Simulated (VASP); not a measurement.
Level of theory: PBE GGA, VASP's PBE PAW potentials (set 64) (plane waves; VASP).

VASP ran on this input.

KPOINTS:
```
kpoints
0
Gamma
1 1 1
0 0 0
```

**INCAR**
```
SYSTEM  =  B31N31Si
PREC  =  Normal; ENCUT  =  400; LREAL  =  Auto
LASPH  =  .TRUE.; ISYM  =  0; NELECT  =  253.0
EDIFF  =  1E-5; NELM  =  100; NELMIN  =  4
ALGO  =  Fast
ISMEAR  =  0; SIGMA  =  0.05
GGA  =  PE
ISPIN  =  2; MAGMOM  =  63*0.0476; NUPDOWN  =  3
IBRION  =  2; NSW  =  70; ISIF  =  2
EDIFFG  =  -0.03
LWAVE  =  .TRUE.; LCHARG  =  .FALSE.; LORBIT  =  10
```

**POSCAR**
```
B31N31Si
1
    7.2488848260     0.0000000000     0.0000000000
    0.0000000000     7.2488848260     0.0000000000
   -0.0000000000    -0.0000000000     7.2488848260
B N Si
31 31 1
Direct
  0.5001930000   0.0037780000   0.0051230000
  0.7501810000   0.2474870000   0.0005420000
  0.7505380000  -0.0068340000   0.2523950000
  0.0000000000   0.0000000000   0.0000000000
  0.2523920000   0.2466470000   0.0027820000
  0.5053600000   0.4942370000   0.0034100000
  0.7500000000   0.7500000000   0.0000000000
  0.2480280000  -0.0062020000   0.2474540000
  0.7460220000   0.4949170000   0.2459710000
  0.5000320000  -0.0006070000   0.5032430000
  0.7505290000   0.2447490000   0.4952010000
  0.7500000000   0.0000000000   0.7500000000
  0.0000000000   0.5000000000   0.0000000000
  0.2500000000   0.7500000000   0.0000000000
  0.0000000000   0.2500000000   0.2500000000
  0.2479820000   0.4991580000   0.2538110000
  0.5000000000   0.7500000000   0.2500000000
  0.0000000000   0.0000000000   0.5000000000
  0.2558880000   0.2472630000   0.4996420000
  0.4984680000   0.5056050000   0.5031930000
  0.7500000000   0.7500000000   0.5000000000
  0.2500000000   0.0000000000   0.7500000000
  0.5000000000   0.2500000000   0.7500000000
  0.7500000000   0.5000000000   0.7500000000
  0.0000000000   0.7500000000   0.2500000000
  0.0000000000   0.5000000000   0.5000000000
  0.2500000000   0.7500000000   0.5000000000
  0.0000000000   0.2500000000   0.7500000000
  0.2500000000   0.5000000000   0.7500000000
  0.5000000000   0.7500000000   0.7500000000
  0.0000000000   0.7500000000   0.7500000000
  0.6181960000   0.1223680000   0.1313290000
  0.8711450000   0.3792390000   0.1228180000
  0.8709890000   0.1309830000   0.3732610000
  0.1196070000   0.1222350000   0.1246530000
  0.3771720000   0.3706020000   0.1225390000
  0.6189470000   0.6282020000   0.1283540000
  0.8750000000   0.8750000000   0.1250000000
  0.3818990000   0.1220660000   0.3744720000
  0.8750000000   0.6250000000   0.3750000000
  0.6266730000   0.1266750000   0.6201610000
  0.8750000000   0.3750000000   0.6250000000
  0.8750000000   0.1250000000   0.8750000000
  0.1250000000   0.6250000000   0.1250000000
  0.3750000000   0.8750000000   0.1250000000
  0.1310170000   0.3818470000   0.3772450000
  0.3767800000   0.6194400000   0.3770970000
  0.6250000000   0.8750000000   0.3750000000
  0.1250000000   0.1250000000   0.6250000000
  0.3783240000   0.3770840000   0.6217860000
  0.6250000000   0.6250000000   0.6250000000
  0.8750000000   0.8750000000   0.6250000000
  0.3750000000   0.1250000000   0.8750000000
  0.6250000000   0.3750000000   0.8750000000
  0.8750000000   0.6250000000   0.8750000000
  0.1250000000   0.8750000000   0.3750000000
  0.1250000000   0.6250000000   0.6250000000
  0.3750000000   0.8750000000   0.6250000000
  0.1250000000   0.3750000000   0.8750000000
  0.3750000000   0.6250000000   0.8750000000
  0.6250000000   0.8750000000   0.8750000000
  0.1250000000   0.8750000000   0.8750000000
  0.6282540000   0.3811370000   0.3705100000
```

POTCAR, in this order: B N Si (PBE.64 set). Program: vasp_gam.

Output of the run:

File OSZICAR:
```
...
RMM:   2    -0.525939032877E+03   -0.21673E-02   -0.30863E-02   640   0.478E-01    0.170E-01
RMM:   3    -0.525939145768E+03   -0.11289E-03   -0.44054E-03   643   0.174E-01    0.101E-01
RMM:   4    -0.525939186013E+03   -0.40246E-04   -0.93232E-04   644   0.712E-02    0.654E-02
RMM:   5    -0.525939199524E+03   -0.13510E-04   -0.17146E-04   644   0.315E-02    0.241E-02
RMM:   6    -0.525939201258E+03   -0.17337E-05   -0.33884E-05   448   0.136E-02
   8 F= -.52593920E+03 E0= -.52593920E+03  d E =-.159769E+01  mag=     3.0000
       N       E                     dE             d eps       ncg     rms          rms(c)
DAV:   1    -0.526358952269E+03   -0.41975E+00   -0.80021E+01   640   0.250E+01    0.239E+00
RMM:   2    -0.526475785998E+03   -0.11683E+00   -0.15752E+00   640   0.353E+00    0.108E+00
RMM:   3    -0.526480057769E+03   -0.42718E-02   -0.19097E-01   644   0.121E+00    0.695E-01
RMM:   4    -0.526477397566E+03    0.26602E-02   -0.34355E-02   642   0.496E-01    0.447E-01
RMM:   5    -0.526478711499E+03   -0.13139E-02   -0.76187E-03   645   0.239E-01    0.151E-01
RMM:   6    -0.526478770181E+03   -0.58682E-04   -0.15716E-03   655   0.928E-02    0.728E-02
RMM:   7    -0.526478809051E+03   -0.38870E-04   -0.55129E-04   641   0.549E-02    0.250E-02
RMM:   8    -0.526478822936E+03   -0.13884E-04   -0.87850E-05   527   0.242E-02    0.143E-02
RMM:   9    -0.526478822098E+03    0.83799E-06   -0.30565E-05   434   0.116E-02
   9 F= -.52647882E+03 E0= -.52647877E+03  d E =-.539621E+00  mag=     3.0000
       N       E                     dE             d eps       ncg     rms          rms(c)
DAV:   1    -0.526480310233E+03   -0.14873E-02   -0.24934E-01   736   0.140E+00    0.126E-01
RMM:   2    -0.526480679669E+03   -0.36944E-03   -0.48984E-03   640   0.195E-01    0.615E-02
RMM:   3    -0.526480689556E+03   -0.98872E-05   -0.59565E-04   643   0.670E-02    0.382E-02
RMM:   4    -0.526480682229E+03    0.73272E-05   -0.11835E-04   640   0.283E-02    0.240E-02
RMM:   5    -0.526480686322E+03   -0.40929E-05   -0.22426E-05   417   0.130E-02
  10 F= -.52648069E+03 E0= -.52648065E+03  d E =-.541485E+00  mag=     3.0000
       N       E                     dE             d eps       ncg     rms          rms(c)
DAV:   1    -0.526584293129E+03   -0.10361E+00   -0.31017E+01   656   0.156E+01    0.124E+00
RMM:   2    -0.526621070654E+03   -0.36778E-01   -0.53467E-01   640   0.202E+00    0.594E-01
RMM:   3    -0.526622800364E+03   -0.17297E-02   -0.70072E-02   643   0.707E-01    0.378E-01
RMM:   4    -0.526622237163E+03    0.56320E-03   -0.13472E-02   644   0.289E-01    0.245E-01
RMM:   5    -0.526622699392E+03   -0.46223E-03   -0.30682E-03   653   0.138E-01    0.841E-02
RMM:   6    -0.526622729490E+03   -0.30098E-04   -0.50094E-04   654   0.515E-02    0.409E-02
RMM:   7    -0.526622736300E+03   -0.68100E-05   -0.16930E-04   638   0.299E-02    0.132E-02
RMM:   8    -0.526622741900E+03   -0.56004E-05   -0.32566E-05   448   0.138E-02
  11 F= -.52662274E+03 E0= -.52662273E+03  d E =-.142056E+00  mag=     3.0000
       N       E                     dE             d eps       ncg     rms          rms(c)
DAV:   1    -0.526623711976E+03   -0.97568E-03   -0.23304E-01   736   0.136E+00    0.101E-01
RMM:   2    -0.526623983537E+03   -0.27156E-03   -0.40060E-03   640   0.174E-01    0.519E-02
RMM:   3    -0.526623992908E+03   -0.93711E-05   -0.53007E-04   643   0.611E-02    0.316E-02
RMM:   4    -0.526623988787E+03    0.41203E-05   -0.10318E-04   627   0.252E-02    0.202E-02
RMM:   5    -0.526623992159E+03   -0.33720E-05   -0.22106E-05   417   0.116E-02
  12 F= -.52662399E+03 E0= -.52662398E+03  d E =-.143306E+00  mag=     3.0000
       N       E                     dE             d eps       ncg     rms          rms(c)
DAV:   1    -0.526636470561E+03   -0.12482E-01   -0.67814E+00   672   0.739E+00    0.583E-01
RMM:   2    -0.526642386590E+03   -0.59160E-02   -0.12346E-01   640   0.972E-01    0.288E-01
RMM:   3    -0.526642198425E+03    0.18817E-03   -0.19282E-02   643   0.355E-01    0.172E-01
RMM:   4    -0.526642213430E+03   -0.15006E-04   -0.35354E-03   646   0.142E-01    0.107E-01
RMM:   5    -0.526642290490E+03   -0.77060E-04   -0.58289E-04   649   0.647E-02    0.488E-02
RMM:   6    -0.526642293895E+03   -0.34052E-05   -0.13252E-04   624   0.271E-02    0.159E-02
RMM:   7    -0.526642298179E+03   -0.42842E-05   -0.29011E-05   441   0.128E-02
  13 F= -.52664230E+03 E0= -.52664229E+03  d E =-.183060E-01  mag=     3.0000
       N       E                     dE             d eps       ncg     rms          rms(c)
DAV:   1    -0.526646617077E+03   -0.43232E-02   -0.66786E-01   704   0.232E+00    0.181E-01
RMM:   2    -0.526647174326E+03   -0.55725E-03   -0.12053E-02   640   0.304E-01    0.902E-02
RMM:   3    -0.526647148175E+03    0.26152E-04   -0.18932E-03   642   0.111E-01    0.529E-02
RMM:   4    -0.526647151156E+03   -0.29814E-05   -0.35996E-04   647   0.447E-02    0.328E-02
RMM:   5    -0.526647158135E+03   -0.69794E-05   -0.56725E-05   506   0.200E-02
  14 F= -.52664716E+03 E0= -.52664715E+03  d E =-.231660E-01  mag=     3.0000
       N       E                     dE             d eps       ncg     rms          rms(c)
DAV:   1    -0.526652501400E+03   -0.53502E-02   -0.12635E+00   672   0.321E+00    0.251E-01
RMM:   2    -0.526653872210E+03   -0.13708E-02   -0.22512E-02   640   0.417E-01    0.125E-01
RMM:   3    -0.526653882072E+03   -0.98623E-05   -0.31984E-03   645   0.147E-01    0.729E-02
RMM:   4    -0.526653876815E+03    0.52573E-05   -0.62981E-04   645   0.580E-02    0.348E-02
RMM:   5    -0.526653888203E+03   -0.11389E-04   -0.10452E-04   580   0.250E-02    0.177E-02
RMM:   6    -0.526653888927E+03   -0.72399E-06   -0.21715E-05   428   0.989E-03
  15 F= -.52665389E+03 E0= -.52665387E+03  d E =-.673079E-02  mag=     3.0000
       N       E                     dE             d eps       ncg     rms          rms(c)
DAV:   1    -0.526653921023E+03   -0.32819E-04   -0.69451E-03   752   0.238E-01    0.186E-02
RMM:   2    -0.526653928157E+03   -0.71345E-05   -0.12122E-04   640   0.306E-02    0.933E-03
RMM:   3    -0.526653928113E+03    0.43799E-07   -0.16731E-05   388   0.108E-02    0.580E-03
RMM:   4    -0.526653927937E+03    0.17678E-06   -0.28325E-06   379   0.418E-03
  16 F= -.52665393E+03 E0= -.52665391E+03  d E =-.676980E-02  mag=     3.0000
       N       E                     dE             d eps       ncg     rms          rms(c)
DAV:   1    -0.526655146746E+03   -0.12186E-02   -0.32266E-01   688   0.161E+00    0.111E-01
RMM:   2    -0.526655414066E+03   -0.26732E-03   -0.48746E-03   640   0.193E-01    0.569E-02
RMM:   3    -0.526655421949E+03   -0.78830E-05   -0.77194E-04   644   0.708E-02    0.316E-02
RMM:   4    -0.526655425536E+03   -0.35864E-05   -0.14360E-04   646   0.273E-02    0.176E-02
RMM:   5    -0.526655427488E+03   -0.19521E-05   -0.19932E-05   419   0.114E-02
  17 F= -.52665543E+03 E0= -.52665542E+03  d E =-.149955E-02  mag=     3.0000
       N       E                     dE             d eps       ncg     rms          rms(c)
DAV:   1    -0.526655434219E+03   -0.86834E-05   -0.16427E-03   752   0.116E-01    0.797E-03
RMM:   2    -0.526655435516E+03   -0.12968E-05   -0.23836E-05   425   0.134E-02    0.396E-03
RMM:   3    -0.526655435438E+03    0.77738E-07   -0.29653E-06   370   0.465E-03    0.220E-03
RMM:   4    -0.526655435395E+03    0.43468E-07   -0.27535E-07   164   0.176E-03
  18 F= -.52665544E+03 E0= -.52665542E+03  d E =-.150746E-02  mag=     3.0000
       N       E                     dE             d eps       ncg     rms          rms(c)
DAV:   1    -0.526655846480E+03   -0.41104E-03   -0.81599E-02   672   0.808E-01    0.591E-02
RMM:   2    -0.526655931820E+03   -0.85340E-04   -0.13147E-03   640   0.999E-02    0.307E-02
RMM:   3    -0.526655935915E+03   -0.40948E-05   -0.19407E-04   645   0.352E-02    0.183E-02
RMM:   4    -0.526655935738E+03    0.17728E-06   -0.38999E-05   453   0.140E-02
  19 F= -.52665594E+03 E0= -.52665592E+03  d E =-.500343E-03  mag=     3.0000
```

File OUTCAR:
```
------------------------ aborting loop because EDIFF is reached ----------------------------------------
  FORCE on cell =-STRESS in cart. coord.  units (eV):
  Direction    XX          YY          ZZ          XY          YZ          ZX
  --------------------------------------------------------------------------------------
  Total       10.2613409     10.2455109     10.2502585    -10.1642222    -10.1554437    -10.1479204
  in kB       43.1619541     43.0953688     43.1153388    -42.7534469    -42.7165220    -42.6848771
  external PRESSURE =      43.1242205 kB  Pullay stress =       0.0000000 kB
  volume of cell :      380.90
      direct lattice vectors                 reciprocal lattice vectors
     7.248884826  0.000000000  0.000000000     0.137952254  0.000000000  0.000000000
     0.000000000  7.248884826  0.000000000     0.000000000  0.137952254  0.000000000
     0.000000000  0.000000000  7.248884826     0.000000000  0.000000000  0.137952254
  FREE ENERGIE OF THE ION-ELECTRON SYSTEM (eV)
  ---------------------------------------------------
  free  energy   TOTEN  =      -526.6559357379 eV

  energy  without entropy=     -526.6559101036  energy(sigma->0) =     -526.65592292

 total charge

# of ion       s       p       d       tot
------------------------------------------
    1        0.667   1.342   0.000   2.010
    2        0.676   1.374   0.000   2.050
    3        0.676   1.374   0.000   2.050
    4        0.671   1.360   0.000   2.031
    5        0.667   1.342   0.000   2.009
    6        0.676   1.374   0.000   2.050
    7        0.677   1.377   0.000   2.054
    8        0.667   1.342   0.000   2.009
    9        0.679   1.337   0.000   2.016
   10        0.676   1.374   0.000   2.050
   11        0.679   1.337   0.000   2.016
   12        0.677   1.377   0.000   2.054
   13        0.677   1.377   0.000   2.054
   14        0.671   1.360   0.000   2.031
   15        0.672   1.358   0.000   2.030
   16        0.676   1.374   0.000   2.050
   17        0.672   1.358   0.000   2.030
   18        0.677   1.377   0.000   2.054
   19        0.676   1.374   0.000   2.050
   20        0.679   1.337   0.000   2.016
   21        0.671   1.355   0.000   2.025
   22        0.671   1.360   0.000   2.031
   23        0.672   1.358   0.000   2.029
   24        0.671   1.355   0.000   2.025
   25        0.674   1.361   0.000   2.035
   26        0.671   1.355   0.000   2.025
   27        0.677   1.377   0.000   2.054
   28        0.674   1.360   0.000   2.034
   29        0.677   1.377   0.000   2.054
   30        0.674   1.361   0.000   2.035
   31        0.674   1.368   0.000   2.042
   32        1.231   2.707   0.000   3.938
   33        1.230   2.719   0.000   3.948
   34        1.230   2.719   0.000   3.948
   35        1.224   2.723   0.000   3.947
   36        1.231   2.707   0.000   3.938
   37        1.230   2.719   0.000   3.948
   38        1.225   2.733   0.000   3.959
   39        1.231   2.706   0.000   3.937
   40        1.224   2.699   0.000   3.922
   41        1.230   2.719   0.000   3.948
   42        1.224   2.699   0.000   3.923
   43        1.225   2.733   0.000   3.958
   44        1.225   2.733   0.000   3.959
   45        1.224   2.723   0.000   3.947
   46        1.232   2.695   0.000   3.927
   47        1.230   2.719   0.000   3.948
   48        1.232   2.695   0.000   3.927
   49        1.225   2.733   0.000   3.958
   50        1.230   2.719   0.000   3.948
   51        1.224   2.699   0.000   3.923
   52        1.224   2.720   0.000   3.943
   53        1.224   2.723   0.000   3.947
   54        1.232   2.695   0.000   3.927
   55        1.224   2.720   0.000   3.943
   56        1.237   2.691   0.000   3.928
   57        1.224   2.720   0.000   3.944
   58        1.225   2.733   0.000   3.958
   59        1.237   2.691   0.000   3.928
   60        1.225   2.733   0.000   3.959
   61        1.237   2.691   0.000   3.928
   62        1.236   2.698   0.000   3.933
   63        0.700   0.944   0.000   1.644
--------------------------------------------------
tot         59.675 127.267   0.000 186.942

 magnetization (x)

# of ion       s       p       d       tot
------------------------------------------
    1        0.001   0.013   0.000   0.014
    2        0.001   0.006   0.000   0.007
    3        0.001   0.006   0.000   0.007
    4        0.001   0.011   0.000   0.012
    5        0.001   0.013   0.000   0.014
    6        0.001   0.006   0.000   0.007
    7        0.002   0.018   0.000   0.020
    8        0.001   0.013   0.000   0.014
    9        0.031   0.176   0.000   0.206
   10        0.001   0.006   0.000   0.007
   11        0.031   0.176   0.000   0.206
   12        0.002   0.018   0.000   0.020
   13        0.002   0.018   0.000   0.020
   14        0.001   0.011   0.000   0.012
   15        0.000   0.006   0.000   0.006
   16        0.001   0.006   0.000   0.007
   17        0.000   0.006   0.000   0.006
   18        0.002   0.018   0.000   0.020
...
```
(Selected blocks of OUTCAR.)

### CONTCAR
```
B31N31Si
   1.00000000000000
     7.2488848260000003    0.0000000000000000    0.0000000000000000
     0.0000000000000000    7.2488848260000003    0.0000000000000000
     0.0000000000000000    0.0000000000000000    7.2488848260000003
  B               N               Si
    31    31     1
Direct
     0.5018961726769028    0.0050473163749363    0.0054308011377824
     0.7564630543297451    0.2488236064105012    0.9996644320274461
     0.7564858350619470    0.9992581479015596    0.2492166425617519
     0.0027500801211090    0.0023082365582940    0.0027229895448965
     0.2554359723136146    0.2515554084924144    0.0054247756705832
     0.4991535798576434    0.5061207446426047    0.9996720233229669
     0.7536475396264228    0.7519519328765305    0.9993658786128533
     0.2554432799910216    0.0050522326978539    0.2519370630343005
     0.7557009655843081    0.5053423717796034    0.2342645657723181
     0.4991874576329507    0.9992563156917428    0.5064899865108531
     0.7557195018104259    0.2338893476223953    0.5057429237425861
     0.7536840641951644    0.9989395378840653    0.7523608667795683
     0.0023158122931403    0.5032655513113630    0.9993750107903872
     0.2527042213175192    0.7523835148846016    0.0027483866228026
     0.0031053889700316    0.2501256583051491    0.2505348230870435
     0.2496283777381830    0.5061322199719838    0.2492147549929517
     0.5005035660763171    0.7527359121377420    0.2505230923206084
     0.0023379651140812    0.9989253451515652    0.5036879115831231
     0.2495906239330141    0.2488766990155069    0.5064850511616739
     0.4842108713732680    0.5053740035494103    0.5057623217048529
     0.7501602839838608    0.7473474327992837    0.5002422522712798
     0.2527236454980669    0.0023633539423629    0.7527968327664095
     0.5005159977716522    0.2501615241302249    0.7531275948651931
     0.7501420495655650    0.4997984021582726    0.7477598739533740
     0.0002039470071426    0.7498448184095928    0.2488942353705274
     0.9977165652753174    0.4998044272757023    0.5002303730068641
     0.2492890798465954    0.7519859176839079    0.5037246404393867
     0.0002315947280842    0.2485032044812882    0.7502761106416213
     0.2492822113157881    0.5033526432280506    0.7523706463794855
     0.4988711283130023    0.7498958852870982    0.7502829413690993
     0.9993406448892510    0.7489844267111295    0.7494120802187302
     0.6372158705471825    0.1252430222971901    0.1256445847273070
     0.8814040971700409    0.3756110278254793    0.1218390462939021
     0.8814443799160894    0.1214259050286268    0.3760485729125662
     0.1293151599309218    0.1272667434985573    0.1276682577528931
     0.3756051840235422    0.3868486570167584    0.1256624415049448
     0.6259819320178870    0.6310235003084622    0.1218511240640608
     0.8788487954038635    0.8748340328148547    0.1252308378714966
     0.3756097087733691    0.1252727988640326    0.3872368378161889
     0.8726632594686885    0.6222873880828844    0.3736204467229294
     0.6260167645984074    0.1214206424670402    0.6314178384075412
     0.8726723279561146    0.3731946787146705    0.6227123864166272
     0.8788698335066605    0.1248206099181585    0.8752512156501341
     0.1251890626622298    0.6284875790288115    0.1252439724404278
     0.3776617447842748    0.8789371430464971    0.1276750719516964
     0.1261555564329564    0.3761941544175634    0.3765583238469457
     0.3717756111695728    0.6310852341631821    0.3760690716016812
     0.6265780576514098    0.8757904653250972    0.3765549773505965
     0.1252131638287975    0.1248347241928670    0.6288546465141003
     0.3717734430583176    0.3756682735778710    0.6314353472565699
     0.6235407309784863    0.6223369094001803    0.6227287681425729
     0.8756701653179851    0.8734352109085961    0.6256898815787141
     0.3776797471029859    0.1272983705100796    0.8793199730576013
     0.6265580810372746    0.3761793330173496    0.8761729080392407
     0.8756450831483509    0.6252827882176988    0.8738583636860009
     0.1259619405254938    0.8756094465791853    0.3770767233930221
     0.1237702115420276    0.6253260683463476    0.6256938264406503
     0.3751956798781532    0.8748920719811618    0.6288734855527653
     0.1259880687570093    0.3766883786069504    0.8760288014852120
     0.3751880668879126    0.6285332918950808    0.8752598874775176
     0.6270552900857035    0.8756346037405377    0.8760205303586797
     0.1267280853264701    0.8763725930285271    0.8767498429301065
     0.5471994183006691    0.2968342138129549    0.2972021244920061
```

**OUTCAR**
```
 val. band max:       11.6532289595   @ k =   0.0000   0.0000   0.0000

 cond. band min:      10.7599799425   @ k =   0.0000   0.0000   0.0000


 Fermi energy:        11.7857390707

 spin component 1

 k-point     1 :       0.0000    0.0000    0.0000
  band No.  band energies     occupation
      1     -12.7586      1.00000
      2     -10.9798      1.00000
      3     -10.9797      1.00000
      4     -10.8154      1.00000
      5     -10.8150      1.00000
      6     -10.7575      1.00000
      7     -10.4885      1.00000
      8      -9.3487      1.00000
      9      -9.2994      1.00000
     10      -9.2989      1.00000
     11      -9.2721      1.00000
     12      -9.2718      1.00000
     13      -9.2235      1.00000
     14      -9.1074      1.00000
     15      -9.1069      1.00000
     16      -9.0208      1.00000
     17      -8.9952      1.00000
     18      -8.9948      1.00000
     19      -8.6693      1.00000
     20      -8.6688      1.00000
     21      -8.6307      1.00000
     22      -8.6027      1.00000
     23      -7.7180      1.00000
     24      -7.3092      1.00000
     25      -7.3089      1.00000
     26      -7.1163      1.00000
     27      -7.0545      1.00000
     28      -6.9612      1.00000
     29      -6.9607      1.00000
     30      -6.8445      1.00000
     31      -6.8438      1.00000
     32      -3.4148      1.00000
     33      -3.1804      1.00000
     34      -3.1738      1.00000
     35      -3.1734      1.00000
     36      -1.9113      1.00000
     37      -1.4862      1.00000
     38      -1.4860      1.00000
     39      -1.4178      1.00000
     40      -0.4247      1.00000
     41      -0.4247      1.00000
     42      -0.3281      1.00000
     43      -0.2531      1.00000
     44      -0.2529      1.00000
     45      -0.2513      1.00000
     46      -0.2051      1.00000
     47      -0.2049      1.00000
     48      -0.1686      1.00000
     49      -0.1299      1.00000
...
```

At this cut-off the stress carries a Pulay error, which pulls relaxed volumes low. The cell is charged, with a uniform compensating background. The supercell is sampled at Γ alone, which is coarse: total energies, pressure and levels can be off, energies of defects by several tenths of an eV.

The cell is a supercell with a defect, built from BN (zinc blende): Si_N-vac_B, charge -1. NUPDOWN holds the moment at 3 μB. The lowest empty spin-down level (10.76 eV) lies below the highest filled spin-up level (11.65 eV), so this is a constrained high-spin state, most likely not the ground state.
